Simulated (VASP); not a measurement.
# GeSe in VASP 6.6.1, single-point calculation

INCAR

```
ISIF = 2
NSW = 0
LREAL = .FALSE.
LASPH = .TRUE.
LWAVE = .FALSE.
NELM = 95
EDIFF = 1E-7
NBANDS = 17
ISMEAR = -1
IBRION = -1
LCHARG = .FALSE.
SIGMA = 0.02
GGA = PE
ENCUT = 520
PREC = Accurate
```

KPOINTS

```
KPOINTS created by Atomic Simulation Environment
0
Gamma
1 1 1
0 0 0
```

POSCAR

```
Ge Se
 1.0000000000000000
     0.0000000000000000    2.8671083767000001    2.8671083767000001
     2.8671083767000001    0.0000000000000000    2.8671083767000001
     2.8671083767000001    2.8671083767000001    0.0000000000000000
 Ge  Se
   1   1
Cartesian
  0.0000000000000000  0.0000000000000000  0.0000000000000000
  2.8671083766999996  2.8671083766999996  2.8671083766999996
```

The recommended PBE PAW datasets give the neutral cell 20 valence electrons.

Command

```
mpirun -np 1 vasp_std
```

Question: Predict the outcome of this run.

Answer: It converged. Results: gap between bands v and c on the k mesh 5.68 eV; least direct gap on the k mesh 5.68 eV; pressure 44.7 GPa. Band v is the last that the valence electrons fill when counted band by band, and c is the next.

OSZICAR

```
N       E                     dE             d eps       ncg     rms          rms(c)
DAV:   1     0.112139964952E+03    0.11214E+03   -0.99890E+03    42   0.224E+03
DAV:   2     0.994692567782E+01   -0.10219E+03   -0.99584E+02    34   0.393E+02
DAV:   3    -0.187852540668E+01   -0.11825E+02   -0.11664E+02    50   0.943E+01
DAV:   4    -0.209998667067E+01   -0.22146E+00   -0.22135E+00    36   0.132E+01
DAV:   5    -0.210342604685E+01   -0.34394E-02   -0.34394E-02    34   0.177E+00    0.773E+00
DAV:   6    -0.117150353707E+01    0.93192E+00   -0.42304E+00    43   0.738E+00    0.395E+00
DAV:   7    -0.121949484664E+01   -0.47991E-01   -0.16669E-01    36   0.376E+00    0.201E+00
DAV:   8    -0.128097313717E+01   -0.61478E-01   -0.51599E-02    35   0.215E+00    0.317E-01
DAV:   9    -0.128530797699E+01   -0.43348E-02   -0.53198E-03    35   0.807E-01    0.134E-01
DAV:  10    -0.128562596558E+01   -0.31799E-03   -0.46950E-04    44   0.272E-01    0.535E-02
DAV:  11    -0.128574828259E+01   -0.12232E-03   -0.94912E-05    34   0.734E-02    0.145E-02
DAV:  12    -0.128575575732E+01   -0.74747E-05   -0.10095E-05    43   0.292E-02    0.448E-03
DAV:  13    -0.128575632247E+01   -0.56515E-06   -0.42775E-07    34   0.655E-03    0.146E-03
DAV:  14    -0.128575649944E+01   -0.17697E-06   -0.14143E-07    33   0.299E-03    0.349E-04
DAV:  15    -0.128575652226E+01   -0.22821E-07   -0.40592E-09    17   0.514E-04
   1 F= -.12857565E+01 E0= -.12857565E+01  d E =-.191499E-10
```

These settings aren't sound, so the numbers aren't properties of the crystal.

The fault: one k point for a small cell.

On sound settings PBE gives a gap of 0.06 eV on its mesh and a pressure of -1.9 GPa for the intended cell. This run's energy (σ→0) differs from it by 3575 meV an atom.

The VASP run behind this (2 atoms in its input) took 5 s of wall time on one MPI rank of Intel Xeon Platinum 8488C. The host was shared with other jobs.
